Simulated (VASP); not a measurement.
Output of a VASP run:

OSZICAR:
```
...
DAV:   4    -0.136429116413E+02   -0.41260E-02   -0.34261E-02  1288   0.113E+00    0.511E-01
DAV:   5    -0.136468631923E+02   -0.39516E-02   -0.40463E-03  1320   0.356E-01    0.252E-01
DAV:   6    -0.136491291302E+02   -0.22659E-02   -0.69974E-03  1208   0.444E-01    0.501E-02
DAV:   7    -0.136491412924E+02   -0.12162E-04   -0.23647E-04   872   0.123E-01    0.211E-02
DAV:   8    -0.136491417416E+02   -0.44927E-06   -0.19948E-05  1248   0.321E-02    0.718E-03
DAV:   9    -0.136491430718E+02   -0.13302E-05   -0.19532E-06   584   0.117E-02    0.346E-03
DAV:  10    -0.136491429618E+02    0.11005E-06   -0.29688E-07   472   0.459E-03
   2 F= -.13649143E+02 E0= -.13649143E+02  d E =0.731049E-02
       N       E                     dE             d eps       ncg     rms          rms(c)
DAV:   1    -0.138355683515E+02   -0.18643E+00   -0.51510E+00   792   0.202E+01    0.370E+00
DAV:   2    -0.137035712174E+02    0.13200E+00   -0.34437E-01   792   0.558E+00    0.120E+00
DAV:   3    -0.136739236410E+02    0.29648E-01   -0.14922E-01  1088   0.258E+00    0.470E-01
DAV:   4    -0.136763272495E+02   -0.24036E-02   -0.72031E-03   992   0.506E-01    0.271E-01
DAV:   5    -0.136780919969E+02   -0.17647E-02   -0.66783E-03  1288   0.400E-01    0.912E-02
DAV:   6    -0.136782029901E+02   -0.11099E-03   -0.21842E-04  1072   0.103E-01    0.398E-02
DAV:   7    -0.136782030239E+02   -0.33837E-07   -0.26632E-05  1096   0.364E-02    0.165E-02
DAV:   8    -0.136782006590E+02    0.23650E-05   -0.49926E-06   928   0.182E-02    0.363E-03
DAV:   9    -0.136782005299E+02    0.12910E-06   -0.54765E-07   408   0.543E-03
   3 F= -.13678201E+02 E0= -.13678200E+02  d E =-.217471E-01
       N       E                     dE             d eps       ncg     rms          rms(c)
DAV:   1    -0.136782413656E+02   -0.40707E-04   -0.14785E-03   832   0.345E-01    0.619E-02
DAV:   2    -0.136782050548E+02    0.36311E-04   -0.10734E-04   808   0.979E-02    0.203E-02
DAV:   3    -0.136781966993E+02    0.83555E-05   -0.39294E-05  1120   0.422E-02    0.711E-03
DAV:   4    -0.136781976460E+02   -0.94672E-06   -0.19009E-06   808   0.832E-03
   4 F= -.13678198E+02 E0= -.13678197E+02  d E =-.217442E-01
       N       E                     dE             d eps       ncg     rms          rms(c)
DAV:   1    -0.136799012901E+02   -0.17046E-02   -0.63369E-02   768   0.210E+00    0.182E-01
DAV:   2    -0.136790482736E+02    0.85302E-03   -0.35384E-03   912   0.351E-01    0.937E-02
DAV:   3    -0.136788683663E+02    0.17991E-03   -0.47453E-04   952   0.165E-01    0.434E-02
DAV:   4    -0.136788371628E+02    0.31204E-04   -0.91809E-05  1200   0.661E-02    0.245E-02
DAV:   5    -0.136788357720E+02    0.13908E-05   -0.91843E-06   952   0.222E-02    0.703E-03
DAV:   6    -0.136788355120E+02    0.26002E-06   -0.12660E-06   488   0.851E-03
   5 F= -.13678836E+02 E0= -.13678835E+02  d E =-.637866E-03
       N       E                     dE             d eps       ncg     rms          rms(c)
DAV:   1    -0.136795867737E+02   -0.75100E-03   -0.35241E-02   768   0.156E+00    0.135E-01
DAV:   2    -0.136791101176E+02    0.47666E-03   -0.19491E-03   896   0.260E-01    0.691E-02
DAV:   3    -0.136790112586E+02    0.98859E-04   -0.26147E-04   944   0.123E-01    0.319E-02
DAV:   4    -0.136789944489E+02    0.16810E-04   -0.49559E-05  1208   0.487E-02    0.181E-02
DAV:   5    -0.136789935833E+02    0.86565E-06   -0.51751E-06   952   0.167E-02
   6 F= -.13678994E+02 E0= -.13678993E+02  d E =-.795937E-03
```

**OUTCAR**
```
------------------------ aborting loop because EDIFF is reached ----------------------------------------
  FORCE on cell =-STRESS in cart. coord.  units (eV):
  Direction    XX          YY          ZZ          XY          YZ          ZX
  --------------------------------------------------------------------------------------
  Total        0.0237114      0.0237114      0.0175126     -0.0000000      0.0000000      0.0000000
  in kB        0.4909686      0.4909687      0.3626164     -0.0000000      0.0000000      0.0000000
  external PRESSURE =       0.4481846 kB  Pullay stress =       0.0000000 kB
  volume of cell :       77.38
      direct lattice vectors                 reciprocal lattice vectors
     1.900319575 -3.291450288  0.000000000     0.263113640 -0.151908720 -0.000000000
     1.900319575  3.291450288  0.000000000     0.263113640  0.151908720  0.000000000
     0.000000000 -0.000000000  6.185440836    -0.000000000  0.000000000  0.161669964
  FREE ENERGIE OF THE ION-ELECTRON SYSTEM (eV)
  ---------------------------------------------------
  free  energy   TOTEN  =       -13.6789935833 eV

  energy  without entropy=      -13.6789931651  energy(sigma->0) =      -13.67899337

 reached required accuracy - stopping structural energy minimisation
```
(Selected blocks of OUTCAR.)

File POSCAR:
```
ZrSe2
1
    1.8755562591    -3.2485589576     0.0000000000
    1.8755562591     3.2485589576    -0.0000000000
    0.0000000000    -0.0000000000     6.1595067189
Zr Se
1 2
Direct
  0.0000000000   0.0000000000   0.0000000000
  0.3333330000   0.6666670000   0.2558553769
  0.6666670000   0.3333330000   0.7441446231
```

Question: Reconstruct the remaining input files.

Answer: One answer among several that fit: the input of the run itself, optB88-vdW, plane waves, VASP's PBE PAW potentials (set 64).

**KPOINTS**
```
kpoints
0
G
  6 6 4
0 0 0
```

INCAR:
```
AGGAC  =  0.0
ALGO  =  Normal
EDIFF  =  1E-6
EDIFFG  =  -0.02
ENCUT  =  520
GGA  =  BO
IBRION  =  2
ISIF  =  3
ISMEAR  =  0
LASPH  =  T
LCHARG  =  F
LMAXMIX  =  4
LREAL  =  F
LUSE_VDW  =  T
LWAVE  =  F
NELM  =  100
NSW  =  60
PARAM1  =  0.1833333333
PARAM2  =  0.22
PREC  =  Accurate
SIGMA  =  0.05
SYSTEM  =  ZrSe2
```

POTCAR, in this order: Zr_sv Se (PBE.64 set). Program: vasp_std.

Energy and stress use the plane-wave basis of the starting cell.

The compound is ZrSe2 in the 1T layered structure. This run relaxes it. Symmetry was kept, so distortions that lower it aren't found.
